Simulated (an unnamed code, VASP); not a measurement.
# Cross-check of TlRuO3 between VASP and the unnamed code, part 2 of 2

Wanted: the spread between two codes on one cell, functional and k mesh. The cell is generated by rule, not measured, and may not be a known phase. The cell is taken from a series of runs on this material, whose earlier steps may have relaxed, scaled, displaced or heated it; both programs get it as it stands.

VASP 6.6.1 and the unnamed code.

So far: The structure; the unnamed code: relaxation of cell and atoms, PBEsol.

### 3. VASP: relaxation of cell and atoms, PBEsol

Level of this step: VASP Kohn-Sham DFT of a periodic cell, PBEsol, VASP PAW PBE potentials, recommended, no spin polarisation; plane waves and PAW (Tl_d, Ru_pv, O); invented cell (VASP).

The same cell, functional, mesh and smearing now go to VASP, with its own data sets.

Lines of VASP's logs that name or quote its potential files are left out.

INCAR

```
SYSTEM = TlRuO3
ALGO     = Normal         ! electronic algorithm
EDIFF    = 1E-7           ! SCF threshold, eV
EDIFFG   = -0.01          ! ionic threshold
ENCUT    = 600            ! plane-wave cutoff, eV
GGA      = PS             ! functional
IBRION   = 2              ! ionic algorithm
ISIF     = 3              ! what is computed and relaxed
ISMEAR   = -1             ! smearing method
LASPH    = .TRUE.         ! aspherical terms in the spheres
LCHARG   = .FALSE.        ! write CHGCAR
LREAL    = .FALSE.        ! projectors in reciprocal space
LWAVE    = .FALSE.        ! write WAVECAR
NELM     = 100            ! most SCF steps
NSW      = 100            ! ionic steps
PREC     = Accurate       ! precision mode
SIGMA    = 0.02           ! smearing width, eV
```

POSCAR

```
TlRuO3
1.0
    4.1085000000      0.0000000000      0.0000000000
    0.0000000000      4.1085000000      0.0000000000
    0.0000000000      0.0000000000      4.1085000000
Tl Ru O
1 1 3
Direct
    0.0000000000      0.0000000000      0.0000000000
    0.5000000000      0.5000000000      0.5000000000
    0.5000000000      0.5000000000      0.0000000000
    0.5000000000      0.0000000000      0.5000000000
    0.0000000000      0.5000000000      0.5000000000
```

KPOINTS

```
k-points
0
G
  6 6 6
  0 0 0
```

The projector-augmented-wave data sets are Tl_d, Ru_pv and O (PBE family, release 64).

Started as:

```
mpirun -np 1 vasp_std > vasp.out
```

Numbers of over 12 decimals in the logs are rounded to 6 here.

The log of the run:

```text
[banner, memory and clock lines left out]
POSCAR found type information on POSCAR TlRuO
 POSCAR found :  3 types and       5 ions
|                                                                             |
|                                                                             |
|     You enforced a specific xc type in the INCAR file but a different       |
|     [... a line on the potential file left out ...]
|     I HOPE YOU KNOW WHAT YOU ARE DOING!                                     |
|                                                                             |

 LDA part: xc-table for (Slater+PW92), standard interpolation
 POSCAR, INCAR and KPOINTS ok, starting setup
 FFT: planning ... GRIDC
 FFT: planning ... GRID_SOFT
 FFT: planning ... GRID
 WAVECAR not read
 entering main loop
N       E                     dE             d eps       ncg     rms          rms(c)
DAV:   1     0.412503465484E+03    0.41250E+03   -0.27939E+04  1080   0.183E+03
DAV:   2    -0.947778325755E+01   -0.42198E+03   -0.40748E+03  1168   0.455E+02
DAV:   3    -0.396548805838E+02   -0.30177E+02   -0.29697E+02  1286   0.109E+02
DAV:   4    -0.401020019747E+02   -0.44712E+00   -0.44421E+00  1160   0.138E+01
DAV:   5    -0.401086998205E+02   -0.66978E-02   -0.66935E-02  1254   0.163E+00    0.288E+01
DAV:   6    -0.388747203981E+02    0.12340E+01   -0.13546E+02  1156   0.580E+01    0.350E+01
DAV:   7    -0.319661838671E+02    0.69085E+01   -0.36001E+01  1145   0.451E+01    0.639E+00
DAV:   8    -0.317622858794E+02    0.20390E+00   -0.28909E+00  1147   0.103E+01    0.197E+00
DAV:   9    -0.317453350053E+02    0.16951E-01   -0.64203E-02  1258   0.165E+00    0.114E+00
DAV:  10    -0.317418763885E+02    0.34586E-02   -0.16814E-02  1186   0.784E-01    0.109E-01
DAV:  11    -0.317418646596E+02    0.11729E-04   -0.14206E-03  1177   0.267E-01    0.655E-02
DAV:  12    -0.317419038038E+02   -0.39144E-04   -0.11361E-04  1213   0.815E-02    0.370E-02
DAV:  13    -0.317419197243E+02   -0.15920E-04   -0.70508E-05  1178   0.543E-02    0.947E-03
DAV:  14    -0.317419182343E+02    0.14899E-05   -0.83630E-06  1234   0.201E-02    0.274E-03
DAV:  15    -0.317419181782E+02    0.56104E-07   -0.15904E-06  1235   0.793E-03    0.161E-03
DAV:  16    -0.317419181031E+02    0.75098E-07   -0.10294E-07   624   0.245E-03
   1 F= -.31741918E+02 E0= -.31737288E+02  d E =-.317419E+02
[...]
2 F= -.31951478E+02 E0= -.31950270E+02  d E =-.209560E+00
[...]
3 F= -.32470768E+02 E0= -.32469419E+02  d E =-.728850E+00
       N       E                     dE             d eps       ncg     rms          rms(c)
DAV:   1    -0.324758431318E+02   -0.50749E-02   -0.99972E-02  1080   0.287E+00    0.534E-01
DAV:   2    -0.324724295897E+02    0.34135E-02   -0.26774E-02  1080   0.122E+00    0.275E-01
DAV:   3    -0.324714086722E+02    0.10209E-02   -0.71204E-03  1080   0.628E-01    0.167E-01
DAV:   4    -0.324712259574E+02    0.18271E-03   -0.11964E-03  1095   0.287E-01    0.572E-02
DAV:   5    -0.324712260632E+02   -0.10579E-06   -0.74784E-05  1115   0.640E-02    0.280E-02
DAV:   6    -0.324712260118E+02    0.51434E-07   -0.17095E-05  1119   0.275E-02    0.736E-03
DAV:   7    -0.324712264944E+02   -0.48266E-06   -0.12502E-06  1270   0.801E-03    0.208E-03
DAV:   8    -0.324712266079E+02   -0.11345E-06   -0.78960E-08   588   0.216E-03    0.376E-04
DAV:   9    -0.324712265895E+02    0.18356E-07   -0.21085E-08   546   0.107E-03
   4 F= -.32471227E+02 E0= -.32469886E+02  d E =-.729308E+00
[... lines that VASP prints between these steps are left out, but for these:]
 ZBRENT: interpolating
 reached required accuracy - stopping structural energy minimisation
```

Hardware: 1 MPI rank of an x86-64 processor (model not recorded), shared host.

From OUTCAR (step 3):

```text
 ion  position               nearest neighbor table
   1  0.000  0.000  0.000-   3 2.91   4 2.91   5 2.91   4 2.91   5 2.91   3 2.91   5 2.91   5 2.91
                             3 2.91   4 2.91   4 2.91   3 2.91   2 3.56   2 3.56   2 3.56   2 3.56
   2  0.500  0.500  0.500-   3 2.05   4 2.05   5 2.05   3 2.05   4 2.05   5 2.05   1 3.56   1 3.56
                             1 3.56   1 3.56   1 3.56   1 3.56   1 3.56   1 3.56
   3  0.500  0.500  0.000-   2 2.05   2 2.05   1 2.91   1 2.91   1 2.91   1 2.91
   4  0.500  0.000  0.500-   2 2.05   2 2.05   1 2.91   1 2.91   1 2.91   1 2.91
   5  0.000  0.500  0.500-   2 2.05   2 2.05   1 2.91   1 2.91   1 2.91   1 2.91

----------------------------------------------------------------------------------------

  volume of cell :      69.3505

  direct lattice vectors                    reciprocal lattice vectors
     4.108500000  0.000000000  0.000000000     0.243397834  0.000000000  0.000000000
     0.000000000  4.108500000  0.000000000     0.000000000  0.243397834  0.000000000
     0.000000000  0.000000000  4.108500000     0.000000000  0.000000000  0.243397834

 Following reciprocal coordinates:
            Coordinates               Weight
  0.000000  0.000000  0.000000      1.000000
  0.166667  0.000000  0.000000      6.000000
  0.333333  0.000000  0.000000      6.000000
  0.500000  0.000000  0.000000      3.000000
  0.166667  0.166667  0.000000     12.000000
  0.333333  0.166667  0.000000     24.000000
  0.500000  0.166667  0.000000     12.000000
  0.333333  0.333333  0.000000     12.000000
  0.500000  0.333333  0.000000     12.000000
  0.500000  0.500000  0.000000      3.000000
  0.166667  0.166667  0.166667      8.000000
  0.333333  0.166667  0.166667     24.000000
  0.500000  0.166667  0.166667     12.000000
[...]
11      -2.6810      2.00000
     12      -0.6617      2.00000
     13       0.0572      2.00000
     14       1.2867      2.00000
     15       1.6744      2.00000
     16       1.9374      2.00000
     17       2.7199      2.00000
     18       3.3730      2.00000
     19       4.6678      2.00000
     20       4.8083      2.00000
     21       6.0825      2.00000
     22       6.4243      2.00000
     23       7.5265      0.00000
     24       8.0987      0.00000
     25       9.2426      0.00000
     26      11.2957      0.00000
     27      12.0265      0.00000

 k-point    14 :       0.3333    0.3333    0.1667
  band No.  band energies     occupation
      1     -37.1681      2.00000
      2     -37.1681      2.00000
      3     -37.1566      2.00000
      4     -11.5438      2.00000
      5     -11.0038      2.00000
      6     -10.9259      2.00000
      7      -2.9669      2.00000
      8      -2.9234      2.00000
      9      -2.9102      2.00000
     10      -2.8035      2.00000
     11      -2.7069      2.00000
     12      -0.1573      2.00000
     13      -0.1498      2.00000
     14       0.4151      2.00000
     15       1.3447      2.00000
     16       1.6374      2.00000
     17       2.0879      2.00000
     18       4.2394      2.00000
     19       4.3458      2.00000
     20       5.1850      2.00000
     21       5.6481      2.00000
     22       7.0937      1.92848
     23       7.1042      1.88186
     24       8.0341      0.00000
     25      10.0102      0.00000
     26      11.9791      0.00000
     27      12.3874      0.00000

 k-point    15 :       0.5000    0.3333    0.1667
  band No.  band energies     occupation
      1     -37.1735      2.00000
      2     -37.1678      2.00000
      3     -37.1563      2.00000
      4     -11.4707      2.00000
      5     -10.9549      2.00000
      6     -10.8077      2.00000
      7      -2.9664      2.00000
      8      -2.9313      2.00000
      9      -2.9004      2.00000
     10      -2.8143      2.00000
     11      -2.6768      2.00000
     12      -0.6737      2.00000
     13      -0.3110      2.00000
     14       0.2154      2.00000
     15       1.2226      2.00000
     16       1.5885      2.00000
     17       2.0611      2.00000
     18       4.0755      2.00000
     19       4.4610      2.00000
     20       5.2779      2.00000
     21       5.7603      2.00000
     22       6.9919      1.99954
     23       7.5323      0.00000
     24       8.2152      0.00000
     25      10.0974      0.00000
     26      12.4914      0.00000
     27      12.8169      0.00000

 k-point    16 :       0.5000    0.5000    0.1667
  band No.  band energies     occupation
      1     -37.1733      2.00000
      2     -37.1733      2.00000
      3     -37.1560      2.00000
      4     -11.4192      2.00000
      5     -10.7868      2.00000
      6     -10.7868      2.00000
      7      -2.9636      2.00000
      8      -2.9271      2.00000
      9      -2.9271      2.00000
     10      -2.7641      2.00000
     11      -2.6614      2.00000
     12      -0.8137      2.00000
     13      -0.4975      2.00000
     14      -0.3243      2.00000
     15       1.3351      2.00000
     16       1.3351      2.00000
     17       1.9884      2.00000
     18       4.2852      2.00000
     19       4.2852      2.00000
     20       5.3345      2.00000
     21       5.5979      2.00000
     22       7.4819      0.00000
     23       7.4819      0.00000
     24       8.3579      0.00000
     25      10.2424      0.00000
     26      13.1619      0.00000
     27      13.1619      0.00000

------------------------ aborting loop because EDIFF is reached ----------------------------------------

  FORCE on cell =-STRESS in cart. coord.  units (eV):
  Direction    XX          YY          ZZ          XY          YZ          ZX
  --------------------------------------------------------------------------------------
  augment   198.43048   198.43048   198.43048     0.00000     0.00000    -0.00000
  -------------------------------------------------------------------------------------
  Total       -0.0331347     -0.0331347     -0.0331347     -0.0000000     -0.0000000      0.0000000
  in kB       -0.8927440     -0.8927440     -0.8927440     -0.0000000     -0.0000000      0.0000000
  external PRESSURE =      -0.8927440 kB  Pullay stress =       0.0000000 kB

 VOLUME and BASIS-vectors are now :
 -----------------------------------------------------------------------------
  energy-cutoff  :      600.00
  volume of cell :       59.47
      direct lattice vectors                 reciprocal lattice vectors
     3.903213039  0.000000000  0.000000000     0.256199185  0.000000000 -0.000000000
    -0.000000000  3.903213039 -0.000000000     0.000000000  0.256199185  0.000000000
     0.000000000  0.000000000  3.903213039     0.000000000  0.000000000  0.256199185

 POSITION                                       TOTAL-FORCE (eV/Angst)
 -----------------------------------------------------------------------------------
      0.00000      0.00000      0.00000         0.000000      0.000000      0.000000
      1.95161      1.95161      1.95161         0.000000      0.000000      0.000000
      1.95161      1.95161     -0.00000        -0.000000      0.000000      0.000000
      1.95161      0.00000      1.95161         0.000000      0.000000      0.000000
      0.00000      1.95161      1.95161        -0.000000      0.000000      0.000000
 -----------------------------------------------------------------------------------
    total drift:                                0.000000      0.000000      0.000000

  FREE ENERGIE OF THE ION-ELECTRON SYSTEM (eV)
  ---------------------------------------------------
  free  energy   TOTEN  =       -32.4712265895 eV

  energy  without entropy=      -32.4685446670  energy(sigma->0) =      -32.46988563

 reached required accuracy - stopping structural energy minimisation

[... 4 further parts left out ...]
```

CONTCAR:

```
TlRuO3
   1.00000000000000
     3.9032130394713631    0.0000000000000000    0.0000000000000000
    -0.0000000000000000    3.9032130394713631   -0.0000000000000000
     0.0000000000000000    0.0000000000000000    3.9032130394713631
  Tl              Ru              O
     1     1     3
Direct
     0.0000000000000000    0.0000000000000000    0.0000000000000000
     0.5000000000000000    0.5000000000000000    0.5000000000000000
     0.5000000000000000    0.5000000000000000    0.0000000000000000
     0.5000000000000000    0.0000000000000000    0.5000000000000000
     0.0000000000000000    0.5000000000000000    0.5000000000000000
```

This run has no spin polarisation, so a moment on Ru, if there is one, isn't seen. Its electron count is odd, so without a moment it is a metal by construction.

### 4. Side by side

Known differences besides the potentials themselves: the data sets hold 47 valence electrons in the unnamed code (on its default PAW (the set named soft_2) files) and 45 in VASP; the cutoff is 420 eV in the unnamed code and 600 eV in VASP; the unnamed code makes its cores anew for this functional, VASP keeps those of its PBE data sets; the unnamed code adds a Pulay correction to the stress that steers its cell, VASP none. Total energies have different zeros and are not compared.

Both answers:

```
                                         quantity  unnamed  VASP  difference
                                      volume (Å³)   59.47  59.47     +0.00 %
edge a after relaxation, in the typed setting (Å)   3.903  3.903     +0.00 %
```

### 5. What came out

* difference in volume (relaxation of cell and atoms, PBEsol): -6.4e-4 %

What this shows: The difference in volume is -6.4e-4 % (relaxation of cell and atoms, PBEsol), within the 1.2 % picked in this series as the mark of a large difference, as far as the stopping tolerances let one tell. The data sets hold unlike numbers of valence electrons (47 in the unnamed code and 45 in VASP), so part of the differences may come from the potentials. How closely two codes agree says nothing of how well the functional describes the real material.

[Lines on the potential files, build, host, timing and source positions are cut from VASP's logs without a mark.]

[Logs are printed without paths, hosts, clocks, repeated set-up lines and the standing remarks that a program may print on its own settings, such as how far it seeks lower states.]

[Hosts, paths, dates, database ids (printed as entryN), source tags and the programs' standing remarks are cut or masked in the printed files.]

[VASP runs that did not converge can be left out without a line of their own.]
